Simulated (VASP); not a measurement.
All values below come from LDA (Ceperley-Alder, Perdew-Zunger), VASP's LDA PAW potentials (set 64) (plane waves; VASP).

VASP input:

POSCAR:
```
MoSe2
1
    3.2535320000     0.0000000000     0.0000000000
   -1.6267660000     2.8176420000     0.0000000000
    0.0000000000     0.0000000000    13.5939080000
Mo Se
2 4
Direct
  0.0000000000   0.0000000000   0.2500000000
  0.0000000000   0.0000000000   0.7500000000
  0.3333330000   0.6666670000   0.3689500000
  0.6666670000   0.3333330000   0.6310500000
  0.6666670000   0.3333330000   0.8689500000
  0.3333330000   0.6666670000   0.1310500000
```

**KPOINTS**
```
Automatic mesh
0
Gamma
12 12 3
0 0 0
```

### INCAR
```
# general
SYSTEM  = MoSe2
PREC    = Accurate
ENCUT   = 300
LREAL   = .False.
LASPH   = .True.

# electronic loop
EDIFF   = 1E-6
NELM    = 100   # most electronic steps
ALGO    = Normal
LMAXMIX = 4   # l cut-off of mixed one-centre charges

# smearing
ISMEAR  = 0
SIGMA   = 0.01   # width (eV)

# ions
IBRION  = 2
NSW     = 50   # most ionic steps
ISIF    = 3   # ions, shape and volume
EDIFFG  = -0.01   # ionic stop

# output
LWAVE   = .False.
LCHARG  = .False.
```

POTCAR, in this order: Mo_sv Se (LDA.64 set). Program: vasp_std.

The resulting files:

**OSZICAR**
```
...
       N       E                     dE             d eps       ncg     rms          rms(c)
DAV:   1    -0.452245106268E+02   -0.54515E-01   -0.14318E+00  2440   0.904E+00    0.206E+00
DAV:   2    -0.451866632767E+02    0.37847E-01   -0.22498E-01  2704   0.327E+00    0.628E-01
DAV:   3    -0.451787782593E+02    0.78850E-02   -0.48618E-02  2751   0.934E-01    0.292E-01
DAV:   4    -0.451772299781E+02    0.15483E-02   -0.10791E-02  2820   0.651E-01    0.278E-01
DAV:   5    -0.451771682517E+02    0.61726E-04   -0.68611E-04  2756   0.145E-01    0.137E-01
DAV:   6    -0.451771465308E+02    0.21721E-04   -0.36710E-04  2675   0.795E-02    0.202E-02
DAV:   7    -0.451771456914E+02    0.83940E-06   -0.42132E-05  3068   0.406E-02    0.680E-03
DAV:   8    -0.451771446874E+02    0.10040E-05   -0.39470E-06  2351   0.994E-03    0.173E-03
DAV:   9    -0.451771446042E+02    0.83218E-07   -0.28942E-07  1745   0.276E-03
   5 F= -.45177145E+02 E0= -.45177145E+02  d E =-.714930E-02
       N       E                     dE             d eps       ncg     rms          rms(c)
DAV:   1    -0.451838649438E+02   -0.67203E-02   -0.18606E-01  2440   0.326E+00    0.738E-01
DAV:   2    -0.451789588321E+02    0.49061E-02   -0.30031E-02  2704   0.119E+00    0.227E-01
DAV:   3    -0.451779089350E+02    0.10499E-02   -0.66166E-03  2742   0.344E-01    0.105E-01
DAV:   4    -0.451777049020E+02    0.20403E-03   -0.14139E-03  2788   0.236E-01    0.978E-02
DAV:   5    -0.451777025221E+02    0.23799E-05   -0.86337E-05  2785   0.522E-02    0.505E-02
DAV:   6    -0.451776995420E+02    0.29801E-05   -0.50802E-05  2680   0.304E-02    0.721E-03
DAV:   7    -0.451776994765E+02    0.65551E-07   -0.49986E-06  2380   0.144E-02
   6 F= -.45177699E+02 E0= -.45177699E+02  d E =-.770417E-02
       N       E                     dE             d eps       ncg     rms          rms(c)
DAV:   1    -0.451917940281E+02   -0.14094E-01   -0.42624E-01  2363   0.424E+00    0.767E-01
DAV:   2    -0.451841029225E+02    0.76911E-02   -0.91942E-02  2639   0.181E+00    0.439E-01
DAV:   3    -0.451813086360E+02    0.27943E-02   -0.13974E-02  2511   0.561E-01    0.128E-01
DAV:   4    -0.451809389511E+02    0.36968E-03   -0.24289E-03  2461   0.272E-01    0.919E-02
DAV:   5    -0.451809501721E+02   -0.11221E-04   -0.82844E-05  2977   0.428E-02    0.514E-02
DAV:   6    -0.451809396656E+02    0.10506E-04   -0.57669E-05  2820   0.338E-02    0.428E-03
DAV:   7    -0.451809394240E+02    0.24161E-06   -0.54111E-06  2444   0.123E-02
   7 F= -.45180939E+02 E0= -.45180939E+02  d E =-.323995E-02
       N       E                     dE             d eps       ncg     rms          rms(c)
DAV:   1    -0.452884850277E+02   -0.10755E+00   -0.38613E+00  2363   0.128E+01    0.231E+00
DAV:   2    -0.452175795459E+02    0.70905E-01   -0.79278E-01  2611   0.535E+00    0.130E+00
DAV:   3    -0.451935631208E+02    0.24016E-01   -0.12220E-01  2506   0.166E+00    0.388E-01
DAV:   4    -0.451902951086E+02    0.32680E-02   -0.21029E-02  2470   0.817E-01    0.284E-01
DAV:   5    -0.451903526595E+02   -0.57551E-04   -0.78206E-04  3014   0.130E-01    0.144E-01
DAV:   6    -0.451902780436E+02    0.74616E-04   -0.45978E-04  2815   0.934E-02    0.147E-02
DAV:   7    -0.451902764483E+02    0.15953E-05   -0.47411E-05  2706   0.381E-02    0.581E-03
DAV:   8    -0.451902765058E+02   -0.57500E-07   -0.13873E-06  1885   0.705E-03
   8 F= -.45190277E+02 E0= -.45190277E+02  d E =-.125770E-01
       N       E                     dE             d eps       ncg     rms          rms(c)
DAV:   1    -0.456040487718E+02   -0.41377E+00   -0.15710E+01  2363   0.258E+01    0.466E+00
DAV:   2    -0.453094005194E+02    0.29465E+00   -0.30549E+00  2611   0.105E+01    0.254E+00
DAV:   3    -0.452194217831E+02    0.89979E-01   -0.47516E-01  2537   0.327E+00    0.786E-01
DAV:   4    -0.452066551660E+02    0.12767E-01   -0.81647E-02  2516   0.165E+00    0.592E-01
DAV:   5    -0.452065968132E+02    0.58353E-04   -0.34394E-03  2958   0.284E-01    0.273E-01
DAV:   6    -0.452063960391E+02    0.20077E-03   -0.14616E-03  2815   0.164E-01    0.365E-02
DAV:   7    -0.452063871243E+02    0.89147E-05   -0.18855E-04  2719   0.786E-02    0.130E-02
DAV:   8    -0.452063860820E+02    0.10423E-05   -0.94051E-06  2695   0.176E-02    0.526E-03
DAV:   9    -0.452063860935E+02   -0.11540E-07   -0.60926E-07  1703   0.414E-03
   9 F= -.45206386E+02 E0= -.45206386E+02  d E =-.286866E-01
       N       E                     dE             d eps       ncg     rms          rms(c)
DAV:   1    -0.468328250437E+02   -0.16264E+01   -0.64854E+01  2356   0.527E+01    0.954E+00
DAV:   2    -0.455733873588E+02    0.12594E+01   -0.11312E+01  2588   0.203E+01    0.484E+00
DAV:   3    -0.452696234824E+02    0.30376E+00   -0.16830E+00  2586   0.628E+00    0.163E+00
DAV:   4    -0.452203902167E+02    0.49233E-01   -0.29301E-01  2590   0.326E+00    0.125E+00
DAV:   5    -0.452177566705E+02    0.26335E-02   -0.18349E-02  2901   0.715E-01    0.534E-01
DAV:   6    -0.452175409128E+02    0.21576E-03   -0.39771E-03  2834   0.261E-01    0.107E-01
DAV:   7    -0.452174968105E+02    0.44102E-04   -0.72005E-04  2773   0.156E-01    0.349E-02
DAV:   8    -0.452174818589E+02    0.14952E-04   -0.70030E-05  2948   0.466E-02    0.129E-02
DAV:   9    -0.452174817478E+02    0.11107E-06   -0.27111E-06  2097   0.841E-03
  10 F= -.45217482E+02 E0= -.45217482E+02  d E =-.397823E-01
       N       E                     dE             d eps       ncg     rms          rms(c)
DAV:   1    -0.453038503439E+02   -0.86368E-01   -0.32531E+00  2356   0.120E+01    0.220E+00
DAV:   2    -0.452463130859E+02    0.57537E-01   -0.75610E-01  2642   0.532E+00    0.129E+00
DAV:   3    -0.452210664233E+02    0.25247E-01   -0.12040E-01  2490   0.168E+00    0.353E-01
DAV:   4    -0.452183193010E+02    0.27471E-02   -0.18863E-02  2461   0.753E-01    0.235E-01
DAV:   5    -0.452184414707E+02   -0.12217E-03   -0.65879E-04  2870   0.132E-01    0.166E-01
DAV:   6    -0.452183799651E+02    0.61506E-04   -0.38878E-04  2936   0.975E-02    0.154E-02
DAV:   7    -0.452183783238E+02    0.16414E-05   -0.46876E-05  2828   0.316E-02    0.495E-03
DAV:   8    -0.452183780478E+02    0.27601E-06   -0.12919E-06  1823   0.503E-03
  11 F= -.45218378E+02 E0= -.45218378E+02  d E =-.406786E-01
       N       E                     dE             d eps       ncg     rms          rms(c)
DAV:   1    -0.452228230173E+02   -0.44447E-02   -0.11046E+00  2356   0.633E+00    0.136E+00
DAV:   2    -0.452193112558E+02    0.35118E-02   -0.65182E-02  2732   0.145E+00    0.405E-01
DAV:   3    -0.452176617916E+02    0.16495E-02   -0.13189E-02  2689   0.507E-01    0.296E-01
DAV:   4    -0.452170503181E+02    0.61147E-03   -0.41434E-03  2919   0.384E-01    0.402E-02
DAV:   5    -0.452170470578E+02    0.32603E-05   -0.12737E-04  2778   0.599E-02    0.356E-02
DAV:   6    -0.452170420627E+02    0.49951E-05   -0.28774E-05  2942   0.314E-02    0.101E-02
DAV:   7    -0.452170398505E+02    0.22121E-05   -0.47659E-06  2334   0.137E-02    0.348E-03
DAV:   8    -0.452170396216E+02    0.22896E-06   -0.27360E-07  1549   0.304E-03
  12 F= -.45217040E+02 E0= -.45217040E+02  d E =0.133843E-02
       N       E                     dE             d eps       ncg     rms          rms(c)
DAV:   1    -0.452216382432E+02   -0.45984E-02   -0.38983E-01  2356   0.375E+00    0.823E-01
DAV:   2    -0.452203719905E+02    0.12663E-02   -0.22694E-02  2716   0.856E-01    0.235E-01
DAV:   3    -0.452197848252E+02    0.58717E-03   -0.40905E-03  2715   0.289E-01    0.168E-01
DAV:   4    -0.452196007615E+02    0.18406E-03   -0.13219E-03  2939   0.218E-01    0.256E-02
DAV:   5    -0.452196010563E+02   -0.29484E-06   -0.40779E-05  2699   0.340E-02    0.225E-02
DAV:   6    -0.452196028591E+02   -0.18028E-05   -0.13847E-05  3016   0.197E-02    0.633E-03
DAV:   7    -0.452196032741E+02   -0.41498E-06   -0.16688E-06  1507   0.911E-03
  13 F= -.45219603E+02 E0= -.45219603E+02  d E =-.122523E-02
```

**OUTCAR**
```
------------------------ aborting loop because EDIFF is reached ----------------------------------------
  FORCE on cell =-STRESS in cart. coord.  units (eV):
  Direction    XX          YY          ZZ          XY          YZ          ZX
  --------------------------------------------------------------------------------------
  Total       -0.0056422     -0.0056422     -0.0256074      0.0000000      0.0000000      0.0000000
  in kB       -0.0765316     -0.0765316     -0.3473404      0.0000000      0.0000000      0.0000000
  external PRESSURE =      -0.1668012 kB  Pullay stress =       0.0000000 kB
  volume of cell :      118.12
      direct lattice vectors                 reciprocal lattice vectors
     3.256484285 -0.000000000  0.000000000     0.307079633  0.177292469 -0.000000000
    -1.628242142  2.820198755 -0.000000000     0.000000000  0.354584938 -0.000000000
    -0.000000000  0.000000000 12.861492807     0.000000000  0.000000000  0.077751472
  FREE ENERGIE OF THE ION-ELECTRON SYSTEM (eV)
  ---------------------------------------------------
  free  energy   TOTEN  =       -45.2196032741 eV

  energy  without entropy=      -45.2196032741  energy(sigma->0) =      -45.21960327

 reached required accuracy - stopping structural energy minimisation
```
(Selected blocks of OUTCAR.)

File CONTCAR:
```
MoSe2
   1.00000000000000
     3.2564842847862492   -0.0000000000000000    0.0000000000000000
    -1.6282421423931246    2.8201987547351108   -0.0000000000000000
    -0.0000000000000000    0.0000000000000000   12.8614928065246090
  Mo              Se
     2     4
Direct
     0.0000000000000000    0.0000000000000000    0.2500000000000000
     0.0000000000000000    0.0000000000000000    0.7500000000000000
     0.3333330000000032    0.6666669999999968    0.3788215067171334
     0.6666669999999968    0.3333330000000032    0.6211784932828663
     0.6666669999999968    0.3333330000000032    0.8788215067171337
     0.3333330000000032    0.6666669999999968    0.1211784932828664
```

At this cut-off the stress carries a Pulay error, which pulls relaxed volumes low. Energy and stress use the plane-wave basis of the starting cell.

The structure comes from a computed database's MoSe2 entry; how it stands against other phases isn't given here. This run relaxes it. Symmetry was kept, so distortions that lower it aren't found. The run is one of a series of settings (EDIFFG = -0.01, IBRION = 2, ISIF = 3, NSW = 50 against the base run), some of them coarse on purpose.
